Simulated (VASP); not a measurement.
Level of theory: PBE GGA, VASP's PBE PAW potentials (set 64) (plane waves; VASP 6.6.1).

Input for VASP

KPOINTS:
```
Automatic mesh
0
Gamma
2 2 2
0 0 0
```

INCAR:
```
LASPH = T   ! aspherical one-centre terms
SYSTEM = NaBr
ALGO = Normal
NELM = 100
PREC = Accurate
ISIF = 2   ! forces and stress, cell fixed
ISMEAR = 0
LMAXMIX = 4
LWAVE = F
EDIFF = 1E-6
SIGMA = 0.05
GGA = PE
ENCUT = 400
LREAL = F
LCHARG = F
```

### POSCAR
```
NaBr
4.2214270
  0.0000000000   0.7071068622   0.7071068622
  0.7071068622   0.0000000000   0.7071068622
  0.7071068622   0.7071068622   0.0000000000
Na Br
1 1
Cart
  0.0000000000   0.0000000000   0.0000000000
  0.7071068622   0.7071068622   0.7071068622
```

POTCAR, in this order: Na_pv Br (PBE.64 set). Program: vasp_std.

Task: What will the output report for the number of irreducible k-points (NKPTS), number of bands (NBANDS), largest plane-wave count, number of space-group operations, FFT grid (NGX, NGY, NGZ)?

Result: 
- number of irreducible k-points (NKPTS) = 3
- number of bands (NBANDS) = 11
- largest plane-wave count = 982
- number of space-group operations = 48
- FFT grid (NGX, NGY, NGZ) = 28 × 28 × 28

The compound is NaBr in the rock salt structure. The cell was not relaxed at this level. The k-mesh is coarse (spacing up to 0.91 per Å, 2π included), so the run's energy and stress may not be converged in it; the counts above are exact for this setup. The run is one of a series of settings (KPOINTS 2×2×2 Γ-centred mesh against the base run), some of them coarse on purpose.
